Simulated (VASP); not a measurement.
Crystal: Hf3SnS4.

```
CELL_PARAMETERS angstrom
-3.59866 3.59866 3.59866
3.59866 -3.59866 3.59866
3.59866 3.59866 -3.59866
ATOMIC_POSITIONS crystal
Hf 0.50000 0.00000 0.50000
Hf 0.00000 0.50000 0.50000
Hf 0.50000 0.50000 0.00000
Sn 0.00000 0.00000 0.00000
S 0.00000 0.00000 0.38418
S 0.00000 0.38418 0.00000
S 0.38418 0.00000 0.00000
S 0.61582 0.61582 0.61582
```

The cell was built by a generator and needn't be a form met in nature.

| Item | Value |
| --- | --- |
| Program | VASP 6.6.1 |
| Task | relaxation of cell and atoms |
| Functional | PBE |
| Potentials or basis | VASP PAW PBE potentials, release 64 (Hf_pv, Sn_d, S) |
| Cutoff | 520 eV |
| k mesh | 3 × 3 × 3 |
| Occupations | gaussian, width 0.15 eV |
| Spin | no spin polarisation |

At the start: pressure -7.6 GPa; volume 23.30 Å³/atom.

**Question.** How do energy, volume and symmetry change on relaxing?

**Answer.** Over 11 steps the energy falls by 653.2 meV/atom and the volume is 17.50 Å³/atom (-24.9 %); space group Im-3m (No. 229, to 0.05 Å).

The path:
| step | energy change (eV) | largest force (eV/Å) | pressure (GPa) | volume (Å³) |
| --- | --- | --- | --- | --- |
| 1 | 0.0000 | 1.8496 | -7.58 | 186.42 |
| 2 | -1.5349 | 2.7701 | 0.49 | 158.24 |
| 3 | -1.7626 | 3.3937 | 8.61 | 143.39 |
| 4 | -2.5655 | 2.9955 | 9.15 | 138.95 |
| 5 | -3.9211 | 1.6218 | 16.52 | 126.15 |
| 6 | -4.9054 | 0.8597 | 2.93 | 137.97 |
| 7 | -5.0661 | 0.6470 | -2.20 | 144.04 |
| 8 | -5.0659 | 0.6670 | -1.81 | 143.66 |
| 9 | -5.1242 | 0.5338 | -1.40 | 142.90 |
| 10 | -5.2210 | 0.1291 | -0.09 | 140.64 |
| 11 | -5.2255 | 0.0103 | 0.38 | 140.01 |

Final structure:
```
Hf Sn S
1.0
    -3.27116    3.27116    3.27116
     3.27116   -3.27116    3.27116
     3.27116    3.27116   -3.27116
Hf Sn S
3 1 4
Direct
  0.50000 0.00000 0.50000
  0.00000 0.50000 0.50000
  0.50000 0.50000 0.00000
  0.00000 0.00000 0.00000
  0.00000 0.00000 0.49962
  0.00000 0.49962 0.00000
  0.49962 0.00000 0.00000
  0.50038 0.50038 0.50038
```

Caveat: the k mesh is coarse (spacing up to 0.41 Å⁻¹), so the values aren't converged; the volume moved by over 15 % at a fixed basis, so the end points are rough; the relaxation stopped at a loose force limit of 0.08 eV/Å, so its end isn't a converged minimum.

The PBE cell relaxation behind this (8 atoms in its input) took 3.5 min of wall time on one MPI rank of Intel Xeon Platinum 8259CL (Skylake/Cascade Lake). The command was `mpirun -np 1 vasp_std > vasp.out`. The host was shared with other jobs.
